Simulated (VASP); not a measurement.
Calculation: LDA (Ceperley-Alder, Perdew-Zunger), VASP's LDA PAW potentials (set 64) (plane waves; VASP).

A VASP calculation is set up with these files.

**POSCAR**
```
HgS
1
    0.0000000000     2.8552691396     2.8552691396
    2.8552691396     0.0000000000     2.8552691396
    2.8552691396     2.8552691396     0.0000000000
Hg S
1 1
Direct
  0.0000000000   0.0000000000   0.0000000000
  0.2500000000   0.2500000000   0.2500000000
```

INCAR:
```
SIGMA=0.1
NELM=100   # most electronic steps
ISMEAR=1
LASPH=.TRUE.   # aspherical one-centre terms
ENCUT=520   # plane-wave cut-off (eV)
LREAL=.FALSE.
LCHARG=.FALSE.
LMAXMIX=6
ALGO=Normal
EDIFF=1E-7
ISIF=2
LWAVE=.FALSE.
SYSTEM=HgS
PREC=Accurate
```

KPOINTS:
```
kpoints
0
G
  11 11 11
0 0 0
```

POTCAR, in this order: Hg S (LDA.64 set). Program: vasp_std.

The run wrote:

OSZICAR:
```
       N       E                     dE             d eps       ncg     rms          rms(c)
DAV:   1     0.115842902929E+03    0.11584E+03   -0.90816E+03  1472   0.127E+03
DAV:   2    -0.154496400522E+01   -0.11739E+03   -0.11114E+03  1646   0.294E+02
DAV:   3    -0.634226351784E+01   -0.47973E+01   -0.47726E+01  1776   0.614E+01
DAV:   4    -0.637802042141E+01   -0.35757E-01   -0.35750E-01  1586   0.554E+00
DAV:   5    -0.637853630869E+01   -0.51589E-03   -0.51588E-03  1756   0.658E-01    0.131E+01
DAV:   6    -0.595906302834E+01    0.41947E+00   -0.87893E-01  2169   0.153E+01    0.951E+00
DAV:   7    -0.594057082021E+01    0.18492E-01   -0.18719E-01  1506   0.380E+00    0.361E+00
DAV:   8    -0.593564329279E+01    0.49275E-02   -0.26113E-02  1536   0.244E+00    0.291E-01
DAV:   9    -0.593524836892E+01    0.39492E-03   -0.26873E-03  1686   0.918E-01    0.776E-02
DAV:  10    -0.593523763849E+01    0.10730E-04   -0.16386E-04  1601   0.153E-01    0.544E-02
DAV:  11    -0.593523614007E+01    0.14984E-05   -0.15192E-05  1676   0.410E-02    0.336E-02
DAV:  12    -0.593523604254E+01    0.97526E-07   -0.42202E-06  1581   0.233E-02    0.771E-03
DAV:  13    -0.593523591488E+01    0.12766E-06   -0.12476E-06  1511   0.852E-03    0.408E-03
DAV:  14    -0.593523589232E+01    0.22557E-07   -0.83005E-08   783   0.289E-03
   1 F= -.59352359E+01 E0= -.59352870E+01  d E =0.153264E-03
```

OUTCAR:
```
------------------------ aborting loop because EDIFF is reached ----------------------------------------
  FORCE on cell =-STRESS in cart. coord.  units (eV):
  Direction    XX          YY          ZZ          XY          YZ          ZX
  --------------------------------------------------------------------------------------
  Total        1.3885611      1.3885611      1.3885611      0.0000000      0.0000000     -0.0000000
  in kB       47.7864141     47.7864141     47.7864141      0.0000000      0.0000000     -0.0000000
  external PRESSURE =      47.7864141 kB  Pullay stress =       0.0000000 kB
  volume of cell :       46.56
      direct lattice vectors                 reciprocal lattice vectors
     0.000000000  2.855269140  2.855269140    -0.175114841  0.175114841  0.175114841
     2.855269140  0.000000000  2.855269140     0.175114841 -0.175114841  0.175114841
     2.855269140  2.855269140  0.000000000     0.175114841  0.175114841 -0.175114841
  FREE ENERGIE OF THE ION-ELECTRON SYSTEM (eV)
  ---------------------------------------------------
  free  energy   TOTEN  =        -5.9352358923 eV

  energy  without entropy=       -5.9353891559  energy(sigma->0) =       -5.93528698
```
(Selected blocks of OUTCAR.)

The compound is HgS in the zinc blende structure, metacinnabar; cinnabar is the stable form. This cell is one point of a volume scan, at 0.94 of the reference volume.
